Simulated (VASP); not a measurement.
Input for VASP

File KPOINTS:
```
Automatic mesh
0
Gamma
7 7 7
0 0 0
```

**POSCAR**
```
SrSe
1
    0.0000000000     3.1200000000     3.1200000000
    3.1200000000     0.0000000000     3.1200000000
    3.1200000000     3.1200000000     0.0000000000
Sr Se
1 1
Direct
  0.0000000000   0.0000000000   0.0000000000
  0.5000000000   0.5000000000   0.5000000000
```

### INCAR
```
! general
SYSTEM   =  SrSe
PREC     =  Accurate
ENCUT    =  520   ! plane-wave cut-off (eV)
LREAL    =  .FALSE.
LASPH    =  .TRUE.   ! aspherical one-centre terms

! electronic loop
EDIFF    =  1E-6
NELM     =  100   ! most electronic steps
ALGO     =  Normal
LMAXMIX  =  4

! smearing
ISMEAR   =  0
SIGMA    =  0.05   ! width (eV)

! functional
GGA      =  PS

! ions
IBRION   =  2   ! conjugate gradients
NSW      =  60   ! most ionic steps
ISIF     =  3
EDIFFG   =  -0.01   ! ionic stop

! output
LWAVE    =  .FALSE.
LCHARG   =  .FALSE.
```

POTCAR, in this order: Sr_sv Se (PBE.64 set). Program: vasp_std.

Problem. Write an equivalent input for the unnamed code.

Solution. One equivalent input (not run):
Unnamed-code input:
```yaml
crystal:
  lattice:
    - [0.0000000, 3.1200000, 3.1200000]
    - [3.1200000, 0.0000000, 3.1200000]
    - [3.1200000, 3.1200000, 0.0000000]
  atoms:
    - { symbol: Sr, position: [0.0000000, 0.0000000, 0.0000000] }
    - { symbol: Se, position: [0.5000000, 0.5000000, 0.5000000] }
kpoints:
  mp_grid: { grid: [7, 7, 7] }
hamiltonian:
  xc: pbesol
  pseudopotentials: { kind: paw }
scf:
  occupations: { method: gaussian, width: 0.05 }
  max_iter: 100
relax:
  max_steps: 60
  f_tol: 0.01
  cell: {}
output: { forces: true, stress: true, eigenvalues: true }
```
Limits of the translation: each code has its own PAW files, so the cut-off isn't converted (ENCUT is set for VASP's; basis.ecutwfc is left out, and the unnamed code then takes the one that its files recommend); the unnamed code stops its SCF on the density residual and VASP on the energy change (EDIFF).

The compound is SrSe in the rock salt structure. This run relaxes it. Symmetry was kept, so distortions that lower it aren't found.
